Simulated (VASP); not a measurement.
Level of theory: PBEsol GGA, VASP's PBE PAW potentials (set 64) (plane waves; VASP 6.6.1). For the alloy's cell: Settings: 520 eV cut-off, 13×13×4 Γ-centred mesh, tetrahedra with Blöchl corrections, potentials Zr_sv C Nb_sv.

```
end member       E (eV/atom)  V (Å³/atom)  gap (eV)
---------------  -----------  -----------  --------
NbC (rock salt)     -10.9286        11.00      0.00
ZrC (rock salt)     -10.2863        12.75      0.00
```

An ordered cell with a fraction 0.25 of the second end member relaxes to

```cif
data_C4Nb3Zr
_chemical_formula_sum 'Zr1 C4 Nb3'
_space_group_name_H-M_alt 'P 1'
_space_group_IT_number 1
_cell_length_a 3.18038
_cell_length_b 3.18038
_cell_length_c 12.73797
_cell_angle_alpha 60.043
_cell_angle_beta 60.043
_cell_angle_gamma 60.000
loop_
_space_group_symop_operation_xyz
  'x, y, z'
loop_
_atom_site_label
_atom_site_type_symbol
_atom_site_fract_x
_atom_site_fract_y
_atom_site_fract_z
_atom_site_occupancy
Zr1 Zr 0.00000 0.00000 0.00000 1
C1 C 0.48861 0.48861 0.13354 1
C2 C 0.49671 0.49671 0.37747 1
C3 C 0.50329 0.50329 0.62253 1
C4 C 0.51139 0.51139 0.86646 1
Nb1 Nb 0.99262 0.99262 0.25553 1
Nb2 Nb 0.00000 0.00000 0.50000 1
Nb3 Nb 0.00738 0.00738 0.74447 1
```

Task: Estimate the mixing energy, the deviation from a linear volume and the gap.

Result: Its energy is -10.7783 eV/atom, so the mixing energy is -10 meV/atom. The volume of 11.40 Å³/atom lies -0.4 % from the linear mean. The cell is without a gap at this level.
